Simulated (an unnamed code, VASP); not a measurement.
**BeH2: VASP beside the unnamed code**

One calculation is typed for both programs; each brings its own data sets. How far apart do they land? The cell is generated by rule, not measured, and may not be a known phase. Of the first pair: The two relaxations start from unlike cells of this crystal (the structure described is the unnamed code's start), so only their ends are compared.

Program: the unnamed code. Level of theory: plane waves, with VASP 6.6.1 beside it; LDA. Results are calculated unless marked as measured.

## (1) The starting structure

It takes space group P-3m1 (No. 164, trigonal). Conventional cell: a = 2.682 Å, b = 2.682 Å, c = 4.346 Å, α = 90.00°, β = 90.00°, γ = 120.00°. Be has 6 H at 1.89 Å nearest. H has 3 Be at 1.89 Å nearest. Farther neighbours are not listed.

Structure file:

```xyz
3
Lattice="2.6825 0.0000 0.0000 -1.3412 2.3231 0.0000 0.0000 0.0000 4.3457" Properties=species:S:1:pos:R:3 pbc="T T T"
Be    0.0000    0.0000    0.0000
H     0.0000    1.5487    1.0864
H     1.3412    0.7744    3.2592
```

## (2) VASP: relaxation of cell and atoms, LDA

The relaxed volume is the usual yardstick between codes: in a stiff, nearly cubic crystal its relative difference is about their pressure difference at one cell divided by the bulk modulus.

Lines of VASP's logs that name or quote its potential files are left out.

Input file INCAR:

```
SYSTEM = BeH2
PREC = Accurate
ENCUT = 600
EDIFF = 1E-07
NELM = 120
ISMEAR = 0
SIGMA = 0.1
LREAL = .FALSE.
ALGO = Normal
GGA = CA
NBANDS = 8
LORBIT = 11
LWAVE = .FALSE.
LCHARG = .FALSE.
ISIF = 3
IBRION = 2
NSW = 80
EDIFFG = -0.005
LASPH = .TRUE.
GGA_COMPAT = .FALSE.
NELMIN = 4
EFERMI = MIDGAP
KPAR = 2
```

Input file POSCAR:

```
BeH2
1.0
    2.2909897662      0.0000000000      0.0000000000
   -1.1454948831      1.9840556720      0.0000000000
    0.0000000000      0.0000000000      3.9429800295
Be H
1 2
Direct
    0.0000000000      0.0000000000      0.0000000000
    0.3333332616      0.6666665232      0.2229654088
    0.6666667384      0.3333334768      0.7770348214
```

Input file KPOINTS:

```
Automatic mesh
0
Gamma
9 9 6
0 0 0
```

Potentials, in the order of the species: Be and H (LDA family, release 64).

Started as:

```console
> mpirun -np 2 vasp_std
```

Numbers of over 12 decimals in the logs are rounded to 6 here.

What it wrote:

```text
[banner, memory and clock lines left out]
running    2 mpi-ranks, on    1 nodes
 distrk:  each k-point on    1 cores,    2 groups
 distr:  one band on    1 cores,    1 groups

 POSCAR found type information on POSCAR BeH
 POSCAR found :  2 types and       3 ions
 LDA part: xc-table for (Slater(with rela. corr.)+CA(PZ))
 , standard interpolation
 POSCAR, INCAR and KPOINTS ok, starting setup
 FFT: planning ... GRIDC
 FFT: planning ... GRID_SOFT
 FFT: planning ... GRID
 WAVECAR not read
 entering main loop
       N       E                     dE             d eps       ncg     rms          rms(c)
DAV:   1    -0.643232217602E+01   -0.64323E+01   -0.24437E+03  1000   0.480E+02
DAV:   2    -0.116515245235E+02   -0.52192E+01   -0.52192E+01  1384   0.489E+01
DAV:   3    -0.116930298193E+02   -0.41505E-01   -0.41505E-01  1128   0.485E+00
DAV:   4    -0.116930486507E+02   -0.18831E-04   -0.18831E-04  1584   0.102E-01
DAV:   5    -0.116930486534E+02   -0.27496E-08   -0.27496E-08  1184   0.716E-04    0.378E+00
DAV:   6    -0.113143629365E+02    0.37869E+00   -0.31070E-01  1056   0.206E+00    0.215E+00
DAV:   7    -0.111534783653E+02    0.16088E+00   -0.45988E-01  1096   0.268E+00    0.230E-01
DAV:   8    -0.111537083562E+02   -0.22999E-03   -0.69084E-03  1048   0.502E-01    0.747E-02
DAV:   9    -0.111537426439E+02   -0.34288E-04   -0.57856E-04  1328   0.124E-01    0.376E-02
DAV:  10    -0.111537191111E+02    0.23533E-04   -0.63790E-05  1120   0.349E-02    0.170E-03
DAV:  11    -0.111537192453E+02   -0.13420E-06   -0.46125E-07  1336   0.547E-03    0.137E-03
DAV:  12    -0.111537192333E+02    0.11986E-07   -0.80953E-08   848   0.147E-03
   1 F= -.11153719E+02 E0= -.11153719E+02  d E =-.111537E+02
 curvature:   0.00 expect dE= 0.000E+00 dE for cont linesearch  0.000E+00
 trial: gam= 0.00000 g(F)=  0.255E-06 g(S)=  0.157E-04 ort = 0.000E+00 (trialstep = 0.100E+01)
 search vector abs. value=  0.160E-04
 bond charge predicted
       N       E                     dE             d eps       ncg     rms          rms(c)
DAV:   1    -0.111537321916E+02   -0.12946E-04   -0.34743E-05  1216   0.461E-02    0.337E-03
DAV:   2    -0.111537319538E+02    0.23782E-06   -0.23135E-07  1032   0.272E-03    0.193E-03
DAV:   3    -0.111537318479E+02    0.10590E-06   -0.24797E-07  1088   0.198E-03    0.204E-04
DAV:   4    -0.111537318474E+02    0.46808E-09   -0.32493E-09   496   0.414E-04
   2 F= -.11153732E+02 E0= -.11153732E+02  d E =-.126140E-04
 trial-energy change:   -0.000013  1 .order   -0.000013   -0.000016   -0.000009
 step:   2.3737(harm=  2.3737)  dis= 0.00019  next Energy=   -11.153738 (dE=-0.190E-04)
 reached required accuracy - stopping structural energy minimisation
```

Parts of OUTCAR (step 2):

```text
ion  position               nearest neighbor table
   1  0.000  0.000  0.000-   3 1.59   3 1.59   3 1.59   2 1.59   2 1.59   2 1.59
   2  0.333  0.667  0.223-   1 1.59   1 1.59   1 1.59
   3  0.667  0.333  0.777-   1 1.59   1 1.59   1 1.59

  LATTYP: Found a hexagonal cell.
 ALAT       =     2.2909897662
 C/A-ratio  =     1.7210814678

 Subroutine GETGRP returns: Found 12 space group operations
 (whereof 12 operations were pure point group operations)

The static configuration has the point symmetry D_3d.

 Found     62 irreducible k-points:

   k-points           NKPTS =     62   k-points in BZ     NKDIM =     62   number of bands    NBANDS=      8

   dimension x,y,z NGX =    18 NGY =   18 NGZ =   32
   dimension x,y,z NGXF=    36 NGYF=   36 NGZF=   64

   ENCUT  =  600.0 eV  44.10 Ry    6.64 a.u.   4.58  4.58  7.88*2*pi/ulx,y,z

   NELECT =       4.0000    total number of electrons

 k-points in reciprocal lattice and weights: Automatic mesh
   0.00000000  0.00000000  0.00000000       0.002
   0.11111111 -0.00000000  0.00000000       0.012
   0.22222222  0.00000000  0.00000000       0.012
   0.33333333  0.00000000  0.00000000       0.012
   0.44444444  0.00000000  0.00000000       0.012
   0.11111111  0.11111111  0.00000000       0.012
   0.22222222  0.11111111  0.00000000       0.025
   0.33333333  0.11111111  0.00000000       0.025
   0.44444444  0.11111111  0.00000000       0.012
[...]
0.33333333  0.22222222  0.50000000       0.025
   0.33333333  0.33333333  0.50000000       0.004

 average (electrostatic) potential at core
       1 -34.8546       2 -33.9475       3 -33.9475

 E-fermi :   2.4342

 k-point     1 :       0.0000    0.0000    0.0000
  band No.  band energies     occupation
      1      -9.3584      2.00000
      2      -3.3502      2.00000
      3       5.1710      0.00000
      4      18.7791      0.00000
      5      18.7791      0.00000
      6      21.6579      0.00000
      7      24.8091      0.00000
    ...

 k-point     2 :       0.1111   -0.0000    0.0000
  band No.  band energies     occupation
      1      -9.0063      2.00000
      2      -2.9341      2.00000
      3       5.5080      0.00000
      4      16.4150      0.00000
      5      17.6205      0.00000
      6      20.0561      0.00000
      7      23.6845      0.00000
    ...

 k-point     3 :       0.2222    0.0000    0.0000
  band No.  band energies     occupation
      1      -7.9670      2.00000
      2      -1.7316      2.00000
      3       6.4233      0.00000
      4      11.6707      0.00000
      5      15.6598      0.00000
      6      17.5005      0.00000
      7      21.6667      0.00000
    ...

  Total       -0.0090623     -0.0090623     -0.0119104      0.0000000     -0.0000000      0.0000000
  in kB       -0.8108176     -0.8108178     -1.0656464      0.0000000     -0.0000000      0.0000000
  external PRESSURE =      -0.8957606 kB  Pullay stress =       0.0000000 kB

  energy-cutoff  :      600.00
  volume of cell :       17.91
      direct lattice vectors                 reciprocal lattice vectors
     2.290297588  0.000000000  0.000000000     0.436624483  0.252085220 -0.000000000
    -1.145148794  1.983456228  0.000000000    -0.000000000  0.504170440 -0.000000000
     0.000000000  0.000000000  3.941934830     0.000000000  0.000000000  0.253682530

 POSITION                                       TOTAL-FORCE (eV/Angst)
 -----------------------------------------------------------------------------------
      0.00000      0.00000      0.00000        -0.000000      0.000000      0.000000
      0.00000      1.32230      0.87899        -0.000000      0.000000      0.003910
      1.14515      0.66115      3.06294         0.000000     -0.000000     -0.003910
 -----------------------------------------------------------------------------------
    total drift:                               -0.000000     -0.000000     -0.000046

  FREE ENERGIE OF THE ION-ELECTRON SYSTEM (eV)
  ---------------------------------------------------
  free  energy   TOTEN  =       -11.1537318474 eV

  energy  without entropy=      -11.1537318474  energy(sigma->0) =      -11.15373185

 reached required accuracy - stopping structural energy minimisation

 total charge
# of ion       s       p       d       tot
------------------------------------------
    1        0.384   0.732   0.000   1.116
    2        0.569   0.012   0.000   0.581
    3        0.569   0.012   0.000   0.581
--------------------------------------------------
tot          1.522   0.755   0.000   2.277

[... 3 further parts left out ...]
```

CONTCAR:

```
BeH2
   1.00000000000000
     2.2902975878333458    0.0000000000000000    0.0000000000000000
    -1.1451487939166729    1.9834562276471936    0.0000000000000000
     0.0000000000000000    0.0000000000000000    3.9419348295809735
  Be              H
     1     2
Direct
     0.0000000000000000    0.0000000000000000    0.0000000000000000
     0.3333332616000035    0.6666665232000000    0.2229853010195555
     0.6666667383999965    0.3333334768000000    0.7770149291804458
```

The run keeps the 12 symmetry operations of its start, so it cannot find a distortion of lower symmetry.

## (3) the unnamed code: relaxation of cell and atoms, LDA

The unnamed code runs on its default PAW (the set named soft_2) files.

Its own start cell and the same functional (in two slightly different forms), mesh and smearing now go to the unnamed code, which takes its cutoff from its data sets.

Input file input.yaml:

```yaml
crystal:
  lattice:
    - [2.6825, 0.0, 0.0]
    - [-1.34125, 2.32311, 0.0]
    - [0.0, 0.0, 4.34565]
  atoms:
    - { symbol: Be, position: [0.0, 0.0, 0.0] }
    - { symbol: H, position: [0.333333, 0.666667, 0.25] }
    - { symbol: H, position: [0.666667, 0.333333, 0.75] }
kpoints:
  mp_grid: { grid: [9, 9, 6] }
hamiltonian:
  xc: lda
scf:
  occupations: { method: gaussian, width: 0.1 }
output:
  forces: true
  stress: true
  eigenvalues: true
relax:
  adjacent_minimum: "off"
  f_tol: 0.05
  max_steps: 80
  cell: { stress_tol: 0.5 }
```

Started as:

```console
> dft run input.yaml --threads 8 --pin off --max-ram 14336MiB --backend cpu --events-out ev --progress --plain --runs-dir out
```

What it wrote:

```text
Warning: the atoms were moved onto the symmetric positions of the space group found under crystal.symmetry.tolerance 1.0e-5 (fractional; no operation is sought that the atoms, as they stand in a round, miss by more than twice it, and no atom is moved by as much as it), and the run uses the moved positions. Before a round's move an operation carried an atom to 2.68e-6 Å from where it should land, the largest such dist [...]
The last accepted step is kept in <dir> (removed where the run ends without a failure and the disk answers)
Engine: dft, aarch64-unknown-linux-gnu
Pseudopotentials: kind: paw
Pseudopotential: Be, paw, valence charge 2, recommended cutoff 420 eV (normal), Be.paw
Pseudopotential: H, paw, valence charge 1, recommended cutoff 420 eV (normal), H.paw
Functional definition: SPW92
  exchange = slater_x
  correlation = pw_c
Crystal: 3 atoms, lattice volume = 27.081 Å³
Basis set: ecut = 420 eV, 549 PW (Γ)
Bands: 6, of which v1, the nominal top of the filled ones, is band 2 counted from 1 (1 counted from 0)
Symmetry: 12 space group operations
Space group: P-3m1 (ITA 164), of the structure as read, at distance tolerance 3.0e-5 Å
k-points: 62 of 486
Non-local potential: Be, projectors of the file, l = 0: 2, l = 1: 2, l = 2: 1
Non-local potential: H, projectors of the file, l = 0: 2, l = 1: 1
PAW form: soft (Blöchl's): semilocal exchange-correlation on the pseudo side does not see the compensation charge
PAW frozen core: Be, regenerated for the run's functional, and the local potential with it (the file was generated under x = pbe(κ = 0.804, μ = 0.219515), c = pbe(β = 0.066725))
PAW one-centre angular grid: Be, 110 points (default); XC on 64 Gauss nodes
PAW one-centre angular grid: H, 110 points (default); XC on 64 Gauss nodes
Initial density: superposition of atomic densities (neutral atoms: chi_scale 0, normalization atom), corrected by the library's trained network
Initial wavefunctions: pseudopotential atomic-orbital guess
Functional: x = slater, c = lda
SCF iter   1: F=—  HF=-118.399849 eV  |F-HF|=—  |Δ(HF+E_count)|=         —  Δρ=7.60e-3  dr2=1.20e-2  ethr=1.77e-3  ⟨swp⟩=5.4  Hψ=3442  notcnv=0
[...]
SCF 3 converged in 5 iterations: F = -119.340641 eV  dr2 = 3.47e-9
  greatest PAW one-centre occupation: 0.337 electrons in one spin orbital (limit 2), on the H atom at site 2 (counted from 0), in its partial waves of l = 0
relax step   3: F+E_penalty+E_count = -119.34064065 eV  Δ(F+E_penalty+E_count) = -2.686e-1 eV  max|allowed force component| = 1.132e-1 eV/Å  Δτ_max = 0.0420 Å  P = -8.350 GPa  Ω = 21.128 Å³  energy of the carried Pulay correction = +4.609e-3 eV  (5 SCF iters, dr2 threshold 3.00e-7 eV, accepted)
[...]
relax step   4: F+E_penalty+E_count = -119.42652409 eV  Δ(F+E_penalty+E_count) = -8.588e-2 eV  max|allowed force component| = 4.068e-2 eV/Å  Δτ_max = 0.0174 Å  P = +0.046 GPa  Ω = 18.734 Å³  energy of the carried Pulay correction = +6.802e-3 eV  (5 SCF iters, dr2 threshold 3.00e-7 eV, accepted)
[...]
relax step   5: F+E_penalty+E_count = -119.42893938 eV  Δ(F+E_penalty+E_count) = -2.415e-3 eV  max|allowed force component| = 6.291e-3 eV/Å  Δτ_max = 0.0221 Å  P = -0.279 GPa  Ω = 18.434 Å³  energy of the carried Pulay correction = +7.093e-3 eV  (4 SCF iters, dr2 threshold 3.00e-7 eV, accepted)
[...]
relax step   6: F+E_penalty+E_count = -119.43102959 eV  Δ(F+E_penalty+E_count) = -2.090e-3 eV  max|allowed force component| = 1.027e-2 eV/Å  Δτ_max = 0.0370 Å  P = +0.006 GPa  Ω = 17.727 Å³  energy of the carried Pulay correction = +7.794e-3 eV  (5 SCF iters, dr2 threshold 3.00e-7 eV, accepted)
[...]
relax step   7: F+E_penalty+E_count = -119.42758042 eV  Δ(F+E_penalty+E_count) = +3.449e-3 eV  max|allowed force component| = 8.613e-3 eV/Å  Δτ_max = 0.0000 Å  P = -0.128 GPa  Ω = 17.727 Å³  stress off target by 2.19e-1 GPa  SCF on the basis re-selected at this cell (its energy is not comparable with the rows above)  (4 SCF iters)
basis re-selected at this cell: Δ(F+E_penalty+E_count) = +3.449e-3 eV, ΔP = -0.134 GPa vs the last step (what re-selecting the basis moved, of the pressure what is left beyond the Pulay correction that the steps carried, after the strain that the cell walked since its last selection, with what the two solves' SCF thresholds leave and, on support functions, any second-order correction that the steps lacked; it is no measure of the basis error at this ecutwfc). The dense FFT grid was sized anew with the basis: this SCF ran on 16×16×27 points, the steps before it on 18×18×30, so part of this shift can come from that change (see relax.cell in the input reference). [rest of the remark cut]
SCF converged after 4 iterations
Free energy (F): -119.427580 eV
Harris-Foulkes:  -119.427580 eV  (|F-HF|=2.12e-10)
Internal energy: -119.427580 eV  (E = F + TS)
E sigma→0 (E₀):  -119.427580 eV
Fermi energy:    3.292962 eV
--- Per-component energies (eV) ---
  E_band       = -9.810782
  E_kinetic    = 48.622916
  E_local      = -37.814810  (includes V_loc(G=0)·N_el)
  E_nonlocal   = 7.389571
  E_hartree    = 9.523014
  E_xc         = -37.606336
  E_vxc        = -44.344696  (∫ρ·V_xc dr)
  E_paw        = -55.996441  (= ΣΔE_a)
  E_vpaw       = -2.707468  (= ΣTr[D̂ρ^β])
  E_aug_tail   = -0.002383  (compensation charges beyond the density's cutoff)
  E_ewald      = -53.573398
  E_core_change = 0.030287  (= ΣΔE_core)
  E_smearing   = -0.000000  (= −TS)
  E_closure    = 0.000000  (closes the sum)
  Σ components = -119.427580   (vs F -119.427580, Δ=0.00e0)
--- Forces (eV/Å), atoms counted from 1 ---
  atom   1  Be     0.00000000     0.00000000     0.00000000
  atom   2  H      0.00000000     0.00000000    -0.00861284
  atom   3  H      0.00000000    -0.00000000     0.00861284
  max |Σ_I F_I| component: 4.12e-32 eV/Å
--- Stress (GPa, compression-positive) ---
       -0.219121       0.000000      -0.000000
       -0.000000      -0.219121      -0.000000
       -0.000000      -0.000000       0.054503
  P = ⅓ Tr σ = -0.1279 GPa (-1.279 kbar)
--- Band table (eV; the first three rows and the last of 62) ---
  k-point 0: bands = ["-8.5278", "-2.4254", "6.0922", "19.6420", "19.6420", "22.5201"]
  k-point 1: bands = ["-8.3591", "-3.0588", "7.2570", "19.6614", "19.6614", "22.0967"]
  k-point 2: bands = ["-7.9293", "-4.2201", "10.0480", "18.3430", "19.7008", "19.7008"]
  k-point 61: bands = ["-0.2764", "-0.2764", "8.5097", "8.6387", "8.6387", "9.5958"]
--- Relaxed structure (6 steps of the walk, 6 accepted, 1 SCFs on fresh bases) ---
  F+E_penalty+E_count = -119.42758042 eV   max|allowed force component| = 8.613e-3 eV/Å   (the final SCF, on the basis selected at the relaxed cell)
  cell:  # Å, volume = 17.7275 Å³
    - [2.289942, 0, 0]
    - [-1.144971, 1.983148, 0]
    - [0, 0, 3.903618]
  atoms:
    - { symbol: Be, position: [0, 0, 0] }
    - { symbol: H, position: [0.333333, 0.666667, 0.225437] }
    - { symbol: H, position: [0.666667, 0.333333, 0.774563] }
```

Run time: 1.6 s. Hardware: 8 threads of Arm Neoverse V1, shared host; peak memory 0.28 GiB.

The column dr2 measures how far the density is from self-consistency, as an energy; F and HF (Harris–Foulkes) agree once it is small.

## (4) Comparison

Known differences besides the potentials themselves: the two LDA forms differ slightly; the cutoff is 420 eV in the unnamed code and 600 eV in VASP; VASP's log shows a relativistic correction to its local exchange, the unnamed code's none; the unnamed code adds a Pulay correction to the stress that steers its cell, VASP none. Total energies have different zeros and are not compared.

Compared:

```
                                         quantity  unnamed  VASP  difference
                                      volume (Å³)   17.73  17.91     -1.00 %
edge a after relaxation, in the typed setting (Å)   2.290  2.290     -0.02 %
edge c after relaxation, in the typed setting (Å)   3.904  3.942     -0.97 %
```

## (5) the unnamed code: zone-centre phonons, LDA, pair 2

Second derivatives magnify differences that forces hide, and they need a tight electronic threshold.

The cell is taken from a series of runs on this material, whose earlier steps may have relaxed, scaled, displaced or heated it; both programs get it as it stands.

Input file input.yaml:

```yaml
crystal:
  lattice:
    - [2.2886762277, 0.0, 0.0]
    - [-1.1443381138, 1.9820517542, 0.0]
    - [0.0, 0.0, 3.9169799331]
  atoms:
    - { symbol: Be, position: [0.0, 0.0, 0.0] }
    - { symbol: H, position: [0.3333333333, 0.6666666667, 0.224529252] }
    - { symbol: H, position: [0.6666666667, 0.3333333333, 0.775470748] }
kpoints:
  mp_grid: { grid: [12, 12, 8] }
hamiltonian:
  xc: lda
scf:
  occupations: { method: fixed }
output:
  eigenvalues: true
phonons:
  method: dfpt
  qmesh: [2, 2, 2]
  temperatures: { t_max: 1000, t_step: 50 }
  qpath:
    path:
      - [[0.0, 0.0, 0.0], [0.5, 0.0, 0.0], [0.33333333, 0.33333333, 0.0], [0.0, 0.0, 0.0], [0.0, 0.0, 0.5], [0.5, 0.0, 0.5], [0.33333333, 0.33333333, 0.5], [0.0, 0.0, 0.5]]
      - [[0.5, 0.0, 0.5], [0.5, 0.0, 0.0]]
      - [[0.33333333, 0.33333333, 0.5], [0.33333333, 0.33333333, 0.0]]
    npoints: 10
basis:
  ecutwfc: 360
```

What it wrote:

```text
Warning: basis.ecutwfc = 360 eV is below the records' recommended 420 eV, and the density's cutoff is lower with it unless basis.ecutrho_ratio is high enough to keep the records' density cutoff: compare with a run at a higher cutoff
[...]
largest difference from the sums on the solved wave vectors: F 1.89e-2 eV, S 2.64e-5 and C_V 2.92e-5 eV/K
  zero-point energy: 0.531642 eV/cell   skipped modes (ω ≤ 0): 3   rigid motions above zero, counted: 24   left out of the sums: 2.03e-5 of the cell's modes: C_V's classical limit lies that fraction below 3 k_B per atom; for a crystal, a wire or a layer, F and S can be off by more, and a phonons.interpolated_qmesh denser along its periods is the remedy for the sampling
[key lines of the parts left out:]
SCF converged after 7 iterations
Free energy (F): -119.416159 eV
Fermi energy:    1.590939 eV
```

Wall time 7 s (8 threads of Arm Neoverse V1, shared host); peak memory 0.37 GiB.

(Continued in part 2 of 2.)

[Lines on the potential files, build, host, timing and source positions are cut from VASP's logs without a mark.]

[Logs are printed without paths, hosts, clocks, repeated set-up lines and the standing remarks that a program may print on its own settings, such as how far it seeks lower states.]

[Hosts, paths, dates, database ids (printed as entryN), source tags and the programs' standing remarks are cut or masked in the printed files.]

[VASP runs that did not converge can be left out without a line of their own.]
